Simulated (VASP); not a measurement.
# VAs (F-43m) in VASP: single point with PBE+U

Aim: the single point of VAs with PBE+U.

All numbers are computed with VASP 6.6.1; they aren't measurements. Logs are shortened: lines on timing, memory, paths and dates and some standing lists are left out, and cuts for length are marked.

### Step 1. The cell of the first run

The structure is cubic, space group F-43m (No. 216). Conventional cell: a = 5.652 Å, b = 5.652 Å, c = 5.652 Å, α = 90.00°, β = 90.00°, γ = 90.00°. Within 3.2 Å of V (site symmetry -43m) lie 4 As at 2.45 Å. As (site symmetry -43m) has 4 V at 2.45 Å within 3.2 Å.

### Step 2. Single point, PBE+U

INCAR reads:

```
SYSTEM = VAs
PREC = Accurate ; ENCUT = 500
EDIFF = 1E-6 ; ISMEAR = 0
SIGMA = 0.0258 ; LREAL = .False.
LASPH = .True. ; NELM = 200
ALGO = Normal ; ISIF = 2
LWAVE = .False. ; LCHARG = .True.
LMAXMIX = 4 ; LDAU = .True.
LDAUTYPE = 2 ; LDAUL = 2 -1
LDAUU = 5.86 0 ; LDAUJ = 0 0
LDAUPRINT = 1 ; GGA = PE
LELF = .True. ; LVHAR = .True.
ISYM = 0 ; NBANDS = 26
GGA_COMPAT = .False.
```

KPOINTS reads:

```
regular mesh
0
Gamma
  6 6 4
  0 0 0
```

POSCAR reads:

```
VAs
1.0
    2.8260431500      2.8260431500      0.0000000000
   -2.8260431500      2.8260431500      0.0000000000
    0.0000000000      0.0000000000      5.6520863100
V As
2 2
Direct
    0.0000000000      0.0000000000      0.0000000000
    0.5000000000      0.5000000000      0.5000000000
    0.5000000000      0.0000000000      0.2500000000
    0.0000000000      0.5000000000      0.7500000000
```

Potentials or basis: VASP PAW PBE potentials, release 64 (V_sv, As).

Command:

```
cat potpaw_PBE.64/V_sv/POTCAR potpaw_PBE.64/As/POTCAR > POTCAR
mpirun -np 1 vasp_std > vasp.out
```

OUTCAR:

```text
SYSTEM = VAs
   PREC = Accurate
   ENCUT = 500
   EDIFF = 1E-6
   ISMEAR = 0
   LREAL = .False.
   LASPH = .True.
   NELM = 200
   ISIF = 2
   GGA = PE
   ISYM = 0

 ion  position               nearest neighbor table
   1  0.000  0.000  0.000-   3 2.45   4 2.45   4 2.45   3 2.45
   2  0.500  0.500  0.500-   3 2.45   4 2.45   3 2.45   4 2.45
   3  0.500  0.000  0.250-   1 2.45   2 2.45   2 2.45   1 2.45
   4  0.000  0.500  0.750-   1 2.45   2 2.45   1 2.45   2 2.45

IMPORTANT INFORMATION: All symmetrisations will be switched off!
NOSYMM: (Re-)initialisation of all symmetry stuff for point group C_1.

----------------------------------------------------------------------------------------

                                     Primitive cell

  volume of cell :      90.2810

  direct lattice vectors                    reciprocal lattice vectors
     2.826043150  2.826043150  0.000000000     0.176925819  0.176925819  0.000000000
    -2.826043150  2.826043150  0.000000000    -0.176925819  0.176925819  0.000000000
     0.000000000  0.000000000  5.652086310     0.000000000  0.000000000  0.176925819

  length of vectors
     3.996628551  3.996628551  5.652086310     0.250210893  0.250210893  0.176925819

  position of ions in fractional coordinates (direct lattice)
     0.000000000  0.000000000  0.000000000
     0.500000000  0.500000000  0.500000000
     0.500000000  0.000000000  0.250000000
     0.000000000  0.500000000  0.750000000

  ion indices of the primitive-cell ions
   primitive index   ion index
                 1           1
                 2           2
                 3           3
                 4           4

----------------------------------------------------------------------------------------

 KPOINTS: regular mesh

Automatic generation of k-mesh.
 Grid dimensions read from file:
 generate k-points for:    6    6    4

 Generating k-lattice:

  Cartesian coordinates                     Fractional coordinates (reciprocal lattice)
     0.029487637  0.029487637  0.000000000     0.166666667  0.000000000  0.000000000
    -0.029487637  0.029487637  0.000000000     0.000000000  0.166666667  0.000000000
     0.000000000  0.000000000  0.044231455     0.000000000  0.000000000  0.250000000

  Length of vectors
     0.041701816  0.041701816  0.044231455

  Shift w.r.t. Gamma in fractional coordinates (k-lattice)
     0.000000000  0.000000000  0.000000000

 Subroutine IBZKPT returns following result:
 ===========================================

 Found     76 irreducible k-points:

 Following reciprocal coordinates:
            Coordinates               Weight
  0.000000  0.000000  0.000000      1.000000
  0.166667  0.000000  0.000000      2.000000
  0.000000  0.166667  0.000000      2.000000
  0.333333  0.000000  0.000000      2.000000
  0.000000  0.333333  0.000000      2.000000
  0.500000  0.000000  0.000000      1.000000
[... 16 lines left out ...]
  0.000000  0.166667  0.250000      2.000000
 -0.166667  0.000000  0.250000      2.000000
 [... further k-points ...]
   k-points           NKPTS =     76   k-points in BZ     NKDIM =     76   number of bands    NBANDS=     26
   number of dos      NEDOS =    301   number of ions     NIONS =      4
   total plane-waves  NPLWV =  37800
   dimension x,y,z NGX =    30 NGY =   30 NGZ =   42
   dimension x,y,z NGXF=    60 NGYF=   60 NGZF=   84
   ions per type =               2   2
   NGX,Y,Z   is equivalent  to a cutoff of  12.48, 12.48, 12.35 a.u.
   NGXF,Y,Z  is equivalent  to a cutoff of  24.96, 24.96, 24.71 a.u.
[... 44 lines left out ...]
   LRPA    =     F    only Hartree local field effects (RPA)
 non-spin polarized calculation
 Gauss-broadening in eV      SIGMA  =   0.03
  energy-cutoff  :      500.00
  volume of cell :       90.28
 maximum number of plane-waves:      2324
 NGX is ok and might be reduce to    30
   NGX = 15   NGY = 15   NGZ = 21

atom =   1  type =  1  l = 2

 onsite density matrix

spin component  1

  0.4357 -0.0001 -0.0001  0.0001 -0.0000
 -0.0001  0.4627 -0.0000 -0.0000  0.0001
 -0.0001 -0.0000  0.0491  0.0000 -0.0000
  0.0001 -0.0000  0.0000  0.4630  0.0000
 -0.0000  0.0001 -0.0000  0.0000  0.0528

spin component  2

  0.4357 -0.0001 -0.0001  0.0001 -0.0000
 -0.0001  0.4627 -0.0000 -0.0000  0.0001
 -0.0001 -0.0000  0.0491  0.0000 -0.0000
  0.0001 -0.0000  0.0000  0.4630  0.0000
 -0.0000  0.0001 -0.0000  0.0000  0.0528

 occupancies and eigenvectors

  o =  0.0491  v = -0.0001 -0.0000 -1.0000  0.0000 -0.0016  0.0000  0.0000  0.0000  0.0000  0.0000      0.0000  0.0000  0.0000  0.0000  0.0000  0.0000  0.0000  0.0000  0.0000  0.0000
  o =  0.0491  v =  0.0000  0.0000  0.0000  0.0000  0.0000 -0.0001 -0.0000 -1.0000  0.0000 -0.0016      0.0000  0.0000  0.0000  0.0000  0.0000  0.0000  0.0000  0.0000  0.0000  0.0000
  o =  0.0528  v = -0.0000  0.0002  0.0016  0.0001 -1.0000  0.0000  0.0000  0.0000  0.0000  0.0000      0.0000  0.0000  0.0000  0.0000  0.0000  0.0000  0.0000  0.0000  0.0000  0.0000
  o =  0.0528  v =  0.0000  0.0000  0.0000  0.0000  0.0000 -0.0000  0.0002  0.0016  0.0001 -1.0000      0.0000  0.0000  0.0000  0.0000  0.0000  0.0000  0.0000  0.0000  0.0000  0.0000
  o =  0.4357  v =  0.0000  0.0000  0.0000  0.0000  0.0000  1.0000  0.0033 -0.0001 -0.0042 -0.0000      0.0000  0.0000  0.0000  0.0000  0.0000  0.0000  0.0000  0.0000  0.0000  0.0000
  o =  0.4357  v =  1.0000  0.0033 -0.0001 -0.0042 -0.0000  0.0000  0.0000  0.0000  0.0000  0.0000      0.0000  0.0000  0.0000  0.0000  0.0000  0.0000  0.0000  0.0000  0.0000  0.0000
  o =  0.4627  v = -0.0033  1.0000 -0.0000  0.0093  0.0002  0.0000  0.0000  0.0000  0.0000  0.0000      0.0000  0.0000  0.0000  0.0000  0.0000  0.0000  0.0000  0.0000  0.0000  0.0000
  o =  0.4627  v =  0.0000  0.0000  0.0000  0.0000  0.0000 -0.0033  1.0000 -0.0000  0.0093  0.0002      0.0000  0.0000  0.0000  0.0000  0.0000  0.0000  0.0000  0.0000  0.0000  0.0000
  o =  0.4630  v =  0.0000  0.0000  0.0000  0.0000  0.0000 -0.0042  0.0093 -0.0000 -0.9999 -0.0001      0.0000  0.0000  0.0000  0.0000  0.0000  0.0000  0.0000  0.0000  0.0000  0.0000
  o =  0.4630  v = -0.0042  0.0093 -0.0000 -0.9999 -0.0001  0.0000  0.0000  0.0000  0.0000  0.0000      0.0000  0.0000  0.0000  0.0000  0.0000  0.0000  0.0000  0.0000  0.0000  0.0000

atom =   2  type =  1  l = 2

 onsite density matrix

spin component  1

  0.4364 -0.0003 -0.0001  0.0001  0.0001
 -0.0003  0.4625 -0.0000 -0.0001  0.0000
 -0.0001 -0.0000  0.0490  0.0001  0.0000
  0.0001 -0.0001  0.0001  0.4629  0.0001
  0.0001  0.0000  0.0000  0.0001  0.0527

spin component  2

  0.4364 -0.0003 -0.0001  0.0001  0.0001
 -0.0003  0.4625 -0.0000 -0.0001  0.0000
 -0.0001 -0.0000  0.0490  0.0001  0.0000
  0.0001 -0.0001  0.0001  0.4629  0.0001
  0.0001  0.0000  0.0000  0.0001  0.0527

 occupancies and eigenvectors

  o =  0.0490  v = -0.0002 -0.0001 -1.0000  0.0003  0.0006  0.0000  0.0000  0.0000  0.0000  0.0000      0.0000  0.0000  0.0000  0.0000  0.0000  0.0000  0.0000  0.0000  0.0000  0.0000
  o =  0.0490  v =  0.0000  0.0000  0.0000  0.0000  0.0000 -0.0002 -0.0001 -1.0000  0.0003  0.0006      0.0000  0.0000  0.0000  0.0000  0.0000  0.0000  0.0000  0.0000  0.0000  0.0000
  o =  0.0527  v =  0.0000  0.0000  0.0000  0.0000  0.0000  0.0002  0.0001 -0.0006  0.0002 -1.0000      0.0000  0.0000  0.0000  0.0000  0.0000  0.0000  0.0000  0.0000  0.0000  0.0000
  o =  0.0527  v =  0.0002  0.0001 -0.0006  0.0002 -1.0000  0.0000  0.0000  0.0000  0.0000  0.0000      0.0000  0.0000  0.0000  0.0000  0.0000  0.0000  0.0000  0.0000  0.0000  0.0000
  o =  0.4363  v =  0.9999  0.0121 -0.0002 -0.0045  0.0002  0.0000  0.0000  0.0000  0.0000  0.0000      0.0000  0.0000  0.0000  0.0000  0.0000  0.0000  0.0000  0.0000  0.0000  0.0000
  o =  0.4363  v =  0.0000  0.0000  0.0000  0.0000  0.0000  0.9999  0.0121 -0.0002 -0.0045  0.0002      0.0000  0.0000  0.0000  0.0000  0.0000  0.0000  0.0000  0.0000  0.0000  0.0000
  o =  0.4625  v =  0.0114 -0.9923  0.0001 -0.1233 -0.0001  0.0000  0.0000  0.0000  0.0000  0.0000      0.0000  0.0000  0.0000  0.0000  0.0000  0.0000  0.0000  0.0000  0.0000  0.0000
  o =  0.4625  v =  0.0000  0.0000  0.0000  0.0000  0.0000  0.0114 -0.9923  0.0001 -0.1233 -0.0001      0.0000  0.0000  0.0000  0.0000  0.0000  0.0000  0.0000  0.0000  0.0000  0.0000
  o =  0.4629  v =  0.0060 -0.1233  0.0003  0.9924  0.0002  0.0000  0.0000  0.0000  0.0000  0.0000      0.0000  0.0000  0.0000  0.0000  0.0000  0.0000  0.0000  0.0000  0.0000  0.0000
  o =  0.4629  v =  0.0000  0.0000  0.0000  0.0000  0.0000  0.0060 -0.1233  0.0003  0.9924  0.0002      0.0000  0.0000  0.0000  0.0000  0.0000  0.0000  0.0000  0.0000  0.0000  0.0000

 number of electron      35.9999993 magnetization

 Free energy of the ion-electron system (eV)
  ---------------------------------------------------
  ext. energy  EPLUGINS =         0.00000000
  ---------------------------------------------------
  free energy    TOTEN  =       -14.64595857 eV

  energy without entropy =      -14.64362283  energy(sigma->0) =      -14.64479070

 E-fermi :   5.1062     XC(G=0):  -9.7842

 val. band max:        5.0702471526   @ k =  -0.1667   0.5000   0.0000
 cond. band min:       5.1086006279   @ k =   0.5000   0.3333   0.0000
 fundamental gap:      0.0383534753
 Fermi energy:         5.1061994582

 k-point     1 :       0.0000    0.0000    0.0000
  band No.  band energies     occupation
      1     -60.5662      2.00000
      2     -60.5646      2.00000
      3     -34.4203      2.00000
      4     -34.4195      2.00000
      5     -34.4138      2.00000
      6     -34.4130      2.00000
[... 685 lines left out ...]
     25       8.1087      0.00000
     26       8.4244      0.00000

 [... further k-points ...]

------------------------ aborting loop because EDIFF is reached ----------------------------------------

  FORCE on cell =-STRESS in cart. coord.  units (eV):
  Direction    XX          YY          ZZ          XY          YZ          ZX
  --------------------------------------------------------------------------------------
  -------------------------------------------------------------------------------------
  Total        1.6046597      1.6156988      1.0553201      0.0029174     -0.0010807      0.0018142
  in kB       28.4771921     28.6730989     18.7283032      0.0517732     -0.0191792      0.0321951
  external PRESSURE =      25.2928647 kB  Pullay stress =       0.0000000 kB

 VOLUME and BASIS-vectors are now :
 -----------------------------------------------------------------------------
  energy-cutoff  :      500.00
  volume of cell :       90.28
      direct lattice vectors                 reciprocal lattice vectors
     2.826043150  2.826043150  0.000000000     0.176925819  0.176925819  0.000000000
    -2.826043150  2.826043150  0.000000000    -0.176925819  0.176925819  0.000000000
     0.000000000  0.000000000  5.652086310     0.000000000  0.000000000  0.176925819

 POSITION                                       TOTAL-FORCE (eV/Angst)
 -----------------------------------------------------------------------------------
      0.00000      0.00000      0.00000        -0.000147      0.000067      0.000433
      0.00000      2.82604      2.82604        -0.000155      0.000445      0.000051
      1.41302      1.41302      1.41302         0.000412     -0.000290     -0.000613
     -1.41302      1.41302      4.23906        -0.000110     -0.000222      0.000129
 -----------------------------------------------------------------------------------
    total drift:                               -0.000030      0.000034      0.000141

  FREE ENERGIE OF THE ION-ELECTRON SYSTEM (eV)
  ---------------------------------------------------
  free  energy   TOTEN  =       -14.6459585678 eV

  energy  without entropy=      -14.6436228283  energy(sigma->0) =      -14.64479070
```

Wall time 7.2 min (1 thread of Oxide Virtual Turin-like, shared host); peak memory 0.25 GiB.

What came out:

| Item | Value |
| --- | --- |
| Free energy | -14.6460 eV |
| Pressure | 2.5 GPa |
| Band gap on the k mesh | zero (bands 18 and 19 overlap by 1.06 eV) |

Eigenvalues of the final occupation matrices:
| site | spin | trace | eigenvalues |
| --- | --- | --- | --- |
| site 1 d | 1 | 1.46 | 0.05 0.05 0.44 0.46 0.46 |
| site 1 d | 2 | 1.46 | 0.05 0.05 0.44 0.46 0.46 |
| site 2 d | 1 | 1.46 | 0.05 0.05 0.44 0.46 0.46 |
| site 2 d | 2 | 1.46 | 0.05 0.05 0.44 0.46 0.46 |

Caveat: U without spin polarisation on a metal has little footing; the U is typed as a test and isn't derived for this compound.

The gap in the log of VASP goes by the Fermi energy; the results here count the filled bands.